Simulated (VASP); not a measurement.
# LaHg (Pm-3m) in VASP: a series of runs

Runs on LaHg. Level: PBEsol. Tasks: electric field gradients.

Program: VASP 6.6.1. These are calculated values, not measurements. Logs are shortened: lines on timing, memory, paths and dates and some standing lists are left out, and cuts for length are marked.

**1. The cell of the first run**

The structure is cubic, space group Pm-3m (No. 221). Conventional cell: a = 3.377 Å, b = 3.377 Å, c = 3.377 Å, α = 90.00°, β = 90.00°, γ = 90.00°. La (site symmetry m-3m) has 8 Hg at 2.92 Å and 6 La at 3.38 Å within 3.9 Å. Hg (site symmetry m-3m) has 8 La at 2.92 Å and 6 Hg at 3.38 Å within 3.9 Å.

**2. Electric field gradients, PBEsol (19.25 Å³/atom)**

INCAR reads:

```
SYSTEM = LaHg
ALGO     = Normal         ! electronic algorithm
EDIFF    = 1E-8           ! SCF threshold, eV
ENCUT    = 520            ! plane-wave cutoff, eV
GGA      = PS             ! functional
ISIF     = 2              ! what is computed and relaxed
ISMEAR   = -1             ! smearing method
LASPH    = .True.         ! aspherical terms in the spheres
LCHARG   = .False.        ! write CHGCAR
LEFG     = .True.       
LREAL    = .False.        ! projectors in reciprocal space
LWAVE    = .False.        ! write WAVECAR
NBANDS   = 18             ! bands
NELM     = 60             ! most SCF steps
PREC     = Accurate       ! precision mode
SIGMA    = 0.05           ! smearing width, eV
```

KPOINTS reads:

```
k-points
0
Gamma
  9 9 9
  0 0 0
```

POSCAR reads:

```
LaHg
1.0
    3.3765445240      0.0000000000      0.0000000000
    0.0000000000      3.3765445240      0.0000000000
    0.0000000000      0.0000000000      3.3765445240
La Hg
1 1
Direct
    0.5000000000      0.5000000000      0.5000000000
    0.0000000000      0.0000000000      0.0000000000
```

Potentials or basis: VASP PAW PBE potentials, release 64 (La, Hg).

Run with:

```sh
$ cat potpaw_PBE.64/La/POTCAR potpaw_PBE.64/Hg/POTCAR > POTCAR
$ mpirun -np 1 vasp_std > vasp.out
```

OUTCAR:

```text
SYSTEM = LaHg
   EDIFF = 1E-8
   ENCUT = 520
   GGA = PS
   ISIF = 2
   ISMEAR = -1
   LASPH = .True.
   LREAL = .False.
   NELM = 60
   PREC = Accurate

 ion  position               nearest neighbor table
   1  0.500  0.500  0.500-   2 2.92   2 2.92   2 2.92   2 2.92   2 2.92   2 2.92   2 2.92   2 2.92

   2  0.000  0.000  0.000-   1 2.92   1 2.92   1 2.92   1 2.92   1 2.92   1 2.92   1 2.92   1 2.92

  LATTYP: Found a simple cubic cell.
 ALAT       =     3.3765445240

  Lattice vectors:

 A1 = (   3.3765445240,   0.0000000000,   0.0000000000)
 A2 = (   0.0000000000,   3.3765445240,   0.0000000000)
 A3 = (   0.0000000000,   0.0000000000,   3.3765445240)

Analysis of symmetry for initial positions (statically):
=====================================================================
 Subroutine PRICEL returns:
 Original cell was already a primitive cell.

 Routine SETGRP: Setting up the symmetry group for a
 simple cubic supercell.

 Subroutine GETGRP returns: Found 48 space group operations
 (whereof 48 operations were pure point group operations)
 out of a pool of 48 trial point group operations.

The static configuration has the point symmetry O_h .

Analysis of symmetry for dynamics (positions and initial velocities):
=====================================================================
 Subroutine PRICEL returns:
 Original cell was already a primitive cell.

 Routine SETGRP: Setting up the symmetry group for a
 simple cubic supercell.

 Subroutine GETGRP returns: Found 48 space group operations
 (whereof 48 operations were pure point group operations)
 out of a pool of 48 trial point group operations.

The dynamic configuration has the point symmetry O_h .

 Subroutine INISYM returns: Found 48 space group operations
 (whereof 48 operations are pure point group operations),
 and found     1 'primitive' translations

----------------------------------------------------------------------------------------

                                     Primitive cell

  volume of cell :      38.4962

  direct lattice vectors                    reciprocal lattice vectors
     3.376544524  0.000000000  0.000000000     0.296160762  0.000000000  0.000000000
     0.000000000  3.376544524  0.000000000     0.000000000  0.296160762  0.000000000
[... 124 lines left out ...]

 Free energy of the ion-electron system (eV)
  ---------------------------------------------------
  ext. energy  EPLUGINS =         0.00000000
  ---------------------------------------------------
  free energy    TOTEN  =        -4.90380521 eV

  energy without entropy =       -4.88819954  energy(sigma->0) =       -4.89600238

 E-fermi :  11.0171     XC(G=0): -12.4967

 val. band max:       10.9942123467   @ k =   0.4444   0.2222   0.1111
 cond. band min:      11.0769723917   @ k =   0.4444   0.4444   0.1111
 fundamental gap:      0.0827600449
 Fermi energy:        11.0170809065

 k-point     1 :       0.0000    0.0000    0.0000
  band No.  band energies     occupation
      1     -21.5704      2.00000
      2      -4.6117      2.00000
      3      -4.6117      2.00000
      4      -4.6117      2.00000
      5       1.4062      2.00000
      6       1.4062      2.00000
[... 481 lines left out ...]
      5       1.8312      2.00000
      6       2.0852      2.00000
[... 10 lines left out ...]
     17      14.1134      0.00000
     18      14.2093      0.00000

 [... further k-points ...]

------------------------ aborting loop because EDIFF is reached ----------------------------------------

  FORCE on cell =-STRESS in cart. coord.  units (eV):
  Direction    XX          YY          ZZ          XY          YZ          ZX
  --------------------------------------------------------------------------------------
  -------------------------------------------------------------------------------------
  Total       12.6453374     12.6453374     12.6453374      0.0000000      0.0000000      0.0000000
  in kB      526.2881148    526.2881148    526.2881148      0.0000000      0.0000000      0.0000000
  external PRESSURE =     526.2881148 kB  Pullay stress =       0.0000000 kB

 VOLUME and BASIS-vectors are now :
 -----------------------------------------------------------------------------
  energy-cutoff  :      520.00
  volume of cell :       38.50
      direct lattice vectors                 reciprocal lattice vectors
     3.376544524  0.000000000  0.000000000     0.296160762  0.000000000  0.000000000
     0.000000000  3.376544524  0.000000000     0.000000000  0.296160762  0.000000000
     0.000000000  0.000000000  3.376544524     0.000000000  0.000000000  0.296160762

 POSITION                                       TOTAL-FORCE (eV/Angst)
 -----------------------------------------------------------------------------------
      1.68827      1.68827      1.68827         0.000000      0.000000      0.000000
      0.00000      0.00000      0.00000         0.000000      0.000000      0.000000
 -----------------------------------------------------------------------------------
    total drift:                               -0.000000      0.000000      0.000000

  FREE ENERGIE OF THE ION-ELECTRON SYSTEM (eV)
  ---------------------------------------------------
  free  energy   TOTEN  =        -4.9038052103 eV

  energy  without entropy=       -4.8881995447  energy(sigma->0) =       -4.89600238

 Electric field gradients (V/A^2)
---------------------------------------------------------------------
 ion       V_xx      V_yy      V_zz      V_xy      V_xz      V_yz
---------------------------------------------------------------------
   1      -0.000    -0.000     0.000     0.000    -0.000    -0.000
   2      -0.000     0.000    -0.000    -0.000    -0.000     0.000
---------------------------------------------------------------------

 Electric field gradients after diagonalization (V/A^2)
 (convention: |V_zz| > |V_xx| > |V_yy|)
----------------------------------------------------------------------
 ion       V_xx      V_yy      V_zz     asymmetry (V_yy - V_xx)/ V_zz
----------------------------------------------------------------------
   1      -0.000    -0.000     0.000       0.205
   2      -0.000     0.000    -0.000      -0.114
----------------------------------------------------------------------

           NMR quadrupolar parameters

 Cq : quadrupolar parameter    Cq=e*Q*V_zz/h
 eta: asymmetry parameters     (V_yy - V_xx)/ V_zz
 Q  : nuclear electric quadrupole moment in mb (millibarn)
----------------------------------------------------------------------
 ion       Cq(MHz)       eta       Q (mb)
----------------------------------------------------------------------
   1       0.000       0.205       1.000
   2      -0.000      -0.114       1.000
----------------------------------------------------------------------
```

stdout:

```text
POSCAR found type information on POSCAR LaHg
 POSCAR found :  2 types and       2 ions
 scaLAPACK will be used
 -----------------------------------------------------------------------------
|                                                                             |
|                                                                             |
|     You enforced a specific xc type in the INCAR file but a different       |
|     I HOPE YOU KNOW WHAT YOU ARE DOING!                                     |
|                                                                             |
 -----------------------------------------------------------------------------

 LDA part: xc-table for (Slater+PW92), standard interpolation
 POSCAR, INCAR and KPOINTS ok, starting setup
 FFT: planning ... GRIDC
 FFT: planning ... GRID_SOFT
 FFT: planning ... GRID
 WAVECAR not read
 entering main loop
ion   1

ion   2
```

Wall time 65 s (1 thread of Intel Xeon 8259CL, shared host); peak memory 0.18 GiB.

Results:

| Item | Value |
| --- | --- |
| Free energy | -4.9038 eV |
| Pressure | 52.6 GPa |
| Band gap on the k mesh | zero (an odd number of electrons rules out a gap without spin polarisation) |
| Largest electric field gradient by atom | zero within the noise of the run |

Caveat: the cell stands under pressure; the PAW data sets were made with another functional, which shifts forces and pressure a little; spin-orbit coupling is left out, which moves the levels of the heavy elements.

(Part 1 of 4 ends here.)
